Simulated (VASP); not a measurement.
K2S (antifluorite) is relaxed at rising pressure, each step from the one before. Symmetry mostly holds the structure type, and other phases were not tried. The mesh follows the cell, and a change of mesh leaves a small step in the series.

Given:

```yaml
crystal:
  lattice:
    - [0.00000, 3.72973, 3.72973]
    - [3.72973, 0.00000, 3.72973]
    - [3.72973, 3.72973, 0.00000]
  atoms:
    - { symbol: K, position: [0.25000, 0.25000, 0.25000] }
    - { symbol: K, position: [0.75000, 0.75000, 0.75000] }
    - { symbol: S, position: [0.00000, 0.00000, 0.00000] }
```

Level of theory: PBE GGA, VASP's PBE PAW potentials (set 64) (plane waves; VASP 6.6.1). Run with 500 eV cut-off, 5×5×5 Γ-centred mesh, Gaussian smearing of 0.050 eV, potentials K_sv S.

```csv
P (GPa),V (Å³/atom),H − H(0) (eV/atom),space group,k-mesh
0,34.59,0.000,Fm-3m,5×5×5
5,(withheld),(withheld),Fm-3m,6×6×6
10,25.98,1.833,Fm-3m,6×6×6
20,22.61,3.341,Fm-3m,6×6×6
30,20.55,4.684,Fm-3m,6×6×6
45,(withheld),(withheld),Fm-3m,6×6×6
```

**Question.** Some entries are withheld; supply them.

**Answer.** 
- 45, V (Å³/atom): 18.48
- 45, H − H(0) (eV/atom): 6.504
- 5, V (Å³/atom): 28.96
- 5, H − H(0) (eV/atom): 0.980

Pressures at which the relaxation failed are left out.

The compound is K2S in the antifluorite structure.
